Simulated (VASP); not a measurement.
# SbPd3 (I4/mmm) in VASP: single point with PBE

Aim: the single point of SbPd3 with PBE.

All numbers are computed with VASP 6.6.1; they aren't measurements. Logs are shortened: lines on timing, memory, paths and dates and some standing lists are left out, and cuts for length are marked.

### 1 The cell of the first run

It takes space group I4/mmm (No. 139, tetragonal). The conventional cell has a = 4.103 Å, b = 4.103 Å, c = 7.420 Å, α = 90.00°, β = 90.00°, γ = 90.00°. Within 3.8 Å of Sb (site symmetry 4/mmm) lie 14 Pd at 2.77 to 3.71 Å. Pd (site symmetry -4m2) has 4 Sb at 2.77 Å and 10 Pd at 2.77 to 3.71 Å within 3.8 Å. Within 3.8 Å of Pd (site symmetry 4/mmm) lie 8 Pd at 2.77 Å and 6 Sb at 2.90 to 3.71 Å.

### 2 Single point, PBE

INCAR

```
SYSTEM = SbPd3
ALGO = Normal
EDIFF = 1E-6
ENCUT = 500
GGA = PE
GGA_COMPAT = .False.
ISIF = 2
ISMEAR = -1
LASPH = .True.
LCHARG = .True.
LELF = .True.
LREAL = .False.
LVHAR = .True.
LWAVE = .False.
NBANDS = 26
NELM = 120
PREC = Accurate
SIGMA = 0.1
```

KPOINTS

```
k-points
0
Gamma
  9 9 9
  0 0 0
```

POSCAR

```
SbPd3
1.0
    0.0000000000      4.1034150000      0.0000000000
    4.1034150000      0.0000000000      0.0000000000
    2.0517070000      2.0517070000     -3.7099980000
Sb Pd
1 3
Direct
    0.0000000000      0.0000000000      0.0000000000
    0.7500000000      0.2500000000      0.5000000000
    0.2500000000      0.7500000000      0.5000000000
    0.5000000000      0.5000000000      0.0000000000
```

Potentials or basis: VASP PAW PBE potentials, release 64 (Sb, Pd).

Started as:

```bash
$ cat potpaw_PBE.64/Sb/POTCAR potpaw_PBE.64/Pd/POTCAR > POTCAR
$ mpirun -np 1 vasp_std > vasp.out
```

OUTCAR:

```text
SYSTEM = SbPd3
   EDIFF = 1E-6
   ENCUT = 500
   GGA = PE
   ISIF = 2
   ISMEAR = -1
   LASPH = .True.
   LREAL = .False.
   NELM = 120
   PREC = Accurate

 ion  position               nearest neighbor table
   1  0.000  0.000  0.000-   2 2.77   3 2.77   2 2.77   3 2.77   2 2.77   3 2.77   2 2.77   3 2.77
                             4 2.90   4 2.90   4 2.90   4 2.90
   2  0.750  0.250  0.500-   1 2.77   4 2.77   1 2.77   4 2.77   4 2.77   1 2.77   4 2.77   1 2.77
                             3 2.90   3 2.90   3 2.90   3 2.90
   3  0.250  0.750  0.500-   1 2.77   4 2.77   1 2.77   4 2.77   1 2.77   4 2.77   1 2.77   4 2.77
                             2 2.90   2 2.90   2 2.90   2 2.90
   4  0.500  0.500  0.000-   2 2.77   3 2.77   2 2.77   3 2.77   3 2.77   2 2.77   3 2.77   2 2.77
                             1 2.90   1 2.90   1 2.90   1 2.90

  LATTYP: Found a body centered tetragonal cell.
 ALAT       =     4.1034150000
 C/A-ratio  =     1.8082489829

  Lattice vectors:

 A1 = (  -2.0517070000,   2.0517080000,   3.7099980000)
 A2 = (   2.0517080000,  -2.0517070000,   3.7099980000)
 A3 = (   2.0517070000,   2.0517070000,  -3.7099980000)

Analysis of symmetry for initial positions (statically):
=====================================================================
 Subroutine PRICEL returns:
 Original cell was already a primitive cell.

 Routine SETGRP: Setting up the symmetry group for a
 body centered tetragonal supercell.

 Subroutine GETGRP returns: Found 16 space group operations
 (whereof 16 operations were pure point group operations)
 out of a pool of 16 trial point group operations.

The static configuration has the point symmetry D_4h.

Analysis of symmetry for dynamics (positions and initial velocities):
=====================================================================
 Subroutine PRICEL returns:
 Original cell was already a primitive cell.

 Routine SETGRP: Setting up the symmetry group for a
 body centered tetragonal supercell.

 Subroutine GETGRP returns: Found 16 space group operations
 (whereof 16 operations were pure point group operations)
 out of a pool of 16 trial point group operations.

The dynamic configuration has the point symmetry D_4h.

 Subroutine INISYM returns: Found 16 space group operations
 (whereof 16 operations are pure point group operations),
 and found     1 'primitive' translations

----------------------------------------------------------------------------------------

                                     Primitive cell

  volume of cell :      62.4690

  direct lattice vectors                    reciprocal lattice vectors
     0.000000000  4.103415000  0.000000000     0.000000000  0.243699455  0.134770929
     4.103415000  0.000000000  0.000000000     0.243699455  0.000000000  0.134770929
     2.051707000  2.051707000 -3.709998000     0.000000000  0.000000000 -0.269541924

  length of vectors
     4.103415000  4.103415000  4.709892609     0.278482725  0.278482725  0.269541924

  position of ions in fractional coordinates (direct lattice)
     0.000000000  0.000000000  0.000000000
     0.750000000  0.250000000  0.500000000
     0.250000000  0.750000000  0.500000000
     0.500000000  0.500000000  0.000000000

  ion indices of the primitive-cell ions
   primitive index   ion index
                 1           1
                 2           2
                 3           3
                 4           4

----------------------------------------------------------------------------------------

 KPOINTS: k-points

Automatic generation of k-mesh.
 Grid dimensions read from file:
 generate k-points for:    9    9    9

 Generating k-lattice:

  Cartesian coordinates                     Fractional coordinates (reciprocal lattice)
     0.000000000  0.027077717  0.014974548     0.111111111  0.000000000  0.000000000
     0.027077717  0.000000000  0.014974548     0.000000000  0.111111111  0.000000000
     0.000000000  0.000000000 -0.029949103     0.000000000  0.000000000  0.111111111

  Length of vectors
     0.030942525  0.030942525  0.029949103

  Shift w.r.t. Gamma in fractional coordinates (k-lattice)
     0.000000000  0.000000000  0.000000000

 Subroutine IBZKPT returns following result:
 ===========================================

 Found     75 irreducible k-points:

 Following reciprocal coordinates:
            Coordinates               Weight
  0.000000  0.000000  0.000000      1.000000
  0.111111  0.000000  0.000000      8.000000
  0.222222  0.000000 -0.000000      8.000000
  0.333333  0.000000 -0.000000      8.000000
  0.444444  0.000000 -0.000000      8.000000
  0.111111  0.111111  0.000000      8.000000
[... 16 lines left out ...]
 -0.333333  0.333333  0.000000      4.000000
  0.444444  0.444444 -0.000000      8.000000
 [... further k-points ...]
   k-points           NKPTS =     75   k-points in BZ     NKDIM =     75   number of bands    NBANDS=     26
   number of dos      NEDOS =    301   number of ions     NIONS =      4
   total plane-waves  NPLWV =  32400
   dimension x,y,z NGX =    30 NGY =   30 NGZ =   36
   dimension x,y,z NGXF=    60 NGYF=   60 NGZF=   72
   ions per type =               1   3
   NGX,Y,Z   is equivalent  to a cutoff of  12.15, 12.15, 12.71 a.u.
   NGXF,Y,Z  is equivalent  to a cutoff of  24.31, 24.31, 25.41 a.u.
 SYSTEM =  SbPd3
   PREC   = accura    normal or accurate (medium, high low for compatibility)
   ISTART =      0    job   : 0-new  1-cont  2-samecut
   ICHARG =      2    charge: 1-file 2-atom 10-const
   ISPIN  =      1    spin polarized calculation?
   LNONCOLLINEAR =      F non collinear calculations
   LSORBIT =      F    spin-orbit coupling
   LASPH  =      T    aspherical Exc in radial PAW
   ENCUT  =  500.0 eV  36.75 Ry    6.06 a.u.   7.48  7.48  8.59*2*pi/ulx,y,z
   NELM   =    120;   NELMIN=  2; NELMDL= -5     # of ELM steps
   EDIFF  = 0.1E-05   stopping-criterion for ELM
   LREAL  =      F    real-space projection
   EDIFFG = 0.1E-04   stopping-criterion for IOM
   NSW    =      0    number of steps for IOM
   IBRION =     -1    ionic relax: 0-MD 1-quasi-New 2-CG
   NFREE  =      0    steps in history (QN), initial steepest desc. (CG)
   ISIF   =      2    stress and relaxation
   ISYM   =      2    0-nonsym 1-usesym 2-fastsym
   POTIM  = 0.5000    time-step for ionic-motion
   TEBEG  =    0.0;   TEEND  =   0.0 temperature during run
   PSTRESS=    0.0 pullay stress
   NELECT =      35.0000    total number of electrons
   NUPDOWN=      -1.0000    fix difference up-down
   EMIN   =  10.00;   EMAX   =-10.00  energy-range for DOS
   EFERMI =   0.00;   METHOD = LEGACY
   ISMEAR =    -1;   SIGMA  =   0.10  broadening in eV -4-tet -1-fermi 0-gaus
   EFERMI_NEDOS =   21; number of points for ismear=-14 and -15
   IALGO  =     38    algorithm
   IMIX   =      4    mixing-type and parameters
     AMIX     =   0.40;   BMIX     =  1.00
     AMIX_MAG =   1.60;   BMIX_MAG =  1.00
  volume/ion in A,a.u.               =      15.62       105.39
  Fermi-wavevector in a.u.,A,eV,Ry     =   1.349613  2.550399 24.782412  1.821456
  Thomas-Fermi vector in A             =   2.477186
   LORBIT       =      0    0 simple, 1 ext, 2 COOP (PROOUT), +10 PAW based schemes
   GGA     = PE    functional components
   LHFCALC =     F    Hartree Fock is set to
   AEXX    =    0.0000 exact exchange contribution
   IVDW    =     0    specifies the selected vdW correction
   LEPSILON=     F    determine dielectric tensor
   LRPA    =     F    only Hartree local field effects (RPA)
 non-spin polarized calculation
  energy-cutoff  :      500.00
  volume of cell :       62.47
 maximum number of plane-waves:      1617
 NGX is ok and might be reduce to    30
   NGX = 15   NGY = 15   NGZ = 17

 number of electron      34.9999986 magnetization

 Free energy of the ion-electron system (eV)
  ---------------------------------------------------
  ext. energy  EPLUGINS =         0.00000000
  ---------------------------------------------------
  free energy    TOTEN  =       -21.15423089 eV

  energy without entropy =      -21.08142836  energy(sigma->0) =      -21.11782962

 E-fermi :  11.5815     XC(G=0): -12.8295

 val. band max:       11.5653483143   @ k =  -0.3333   0.2222   0.0000
 cond. band min:      11.5878553243   @ k =  -0.2222  -0.2222   0.1111
 fundamental gap:      0.0225070099
 Fermi energy:        11.5815077479

 k-point     1 :       0.0000    0.0000    0.0000
  band No.  band energies     occupation
      1      -0.5206      2.00000
      2       5.9114      2.00000
      3       6.2084      2.00000
      4       6.2519      2.00000
      5       6.2519      2.00000
      6       6.5984      2.00000
[... 18 lines left out ...]
     25      19.2641      0.00000
     26      19.5463      0.00000

 k-point     2 :       0.1111    0.0000    0.0000
  band No.  band energies     occupation
      1      -0.3992      2.00000
      2       5.8271      2.00000
      3       6.1043      2.00000
      4       6.1486      2.00000
      5       6.4199      2.00000
      6       6.7856      2.00000
[... 18 lines left out ...]
     25      19.8653      0.00000
     26      20.2672      0.00000

 k-point     3 :       0.2222    0.0000   -0.0000
  band No.  band energies     occupation
      1      -0.0622      2.00000
      2       5.6332      2.00000
      3       5.8959      2.00000
      4       6.0633      2.00000
      5       6.8108      2.00000
      6       7.0673      2.00000
[... 572 lines left out ...]
 k-point    23 :      -0.3333    0.3333    0.0000
  band No.  band energies     occupation
      1       0.7015      2.00000
      2       4.7277      2.00000
      3       6.6090      2.00000
      4       6.9732      2.00000
      5       7.0915      2.00000
      6       7.1058      2.00000
[... 18 lines left out ...]
     25      21.0285      0.00000
     26      23.3141      0.00000

 k-point    24 :       0.4444    0.4444   -0.0000
  band No.  band energies     occupation
      1       1.0212      2.00000
      2       5.1918      2.00000
      3       6.1900      2.00000
      4       6.6945      2.00000
      5       7.2150      2.00000
      6       7.3738      2.00000
[... 18 lines left out ...]
     25      21.1707      0.00000
     26      23.0760      0.00000

 [... further k-points ...]

------------------------ aborting loop because EDIFF is reached ----------------------------------------

  FORCE on cell =-STRESS in cart. coord.  units (eV):
  Direction    XX          YY          ZZ          XY          YZ          ZX
  --------------------------------------------------------------------------------------
  -------------------------------------------------------------------------------------
  Total        4.3011165      4.3011165      4.5413623      0.0000000      0.0000006      0.0000006
  in kB      110.3131368    110.3131368    116.4748541      0.0000000      0.0000157      0.0000157
  external PRESSURE =     112.3670425 kB  Pullay stress =       0.0000000 kB

 VOLUME and BASIS-vectors are now :
 -----------------------------------------------------------------------------
  energy-cutoff  :      500.00
  volume of cell :       62.47
      direct lattice vectors                 reciprocal lattice vectors
     0.000000000  4.103415000  0.000000000     0.000000000  0.243699455  0.134770929
     4.103415000  0.000000000  0.000000000     0.243699455  0.000000000  0.134770929
     2.051707000  2.051707000 -3.709998000     0.000000000  0.000000000 -0.269541924

 POSITION                                       TOTAL-FORCE (eV/Angst)
 -----------------------------------------------------------------------------------
      0.00000      0.00000      0.00000        -0.000000      0.000000      0.000000
      2.05171      4.10341     -1.85500        -0.000000      0.000000     -0.000000
      4.10341      2.05171     -1.85500         0.000000     -0.000000      0.000000
      2.05171      2.05171      0.00000        -0.000000      0.000000      0.000000
 -----------------------------------------------------------------------------------
    total drift:                                0.000000     -0.000000      0.000000

  FREE ENERGIE OF THE ION-ELECTRON SYSTEM (eV)
  ---------------------------------------------------
  free  energy   TOTEN  =       -21.1542308870 eV

  energy  without entropy=      -21.0814283602  energy(sigma->0) =      -21.11782962
```

It took 1.7 min on 1 thread of Intel Xeon (Emerald Rapids), shared host; peak memory 0.25 GiB.

What came out:

- Free energy: -21.1542 eV
- Pressure: 11.2 GPa
- Band gap on the k mesh: zero (an odd number of electrons rules out a gap without spin polarisation)

Stress tensor (GPa, compression positive):
```
11.03  0.00  0.00
 0.00 11.03  0.00
 0.00  0.00 11.65
```

Caveat: the cell stands under pressure; spin-orbit coupling is left out, which moves the levels of the heavy elements.

The gap in the log of VASP goes by the Fermi energy; the results here count the filled bands.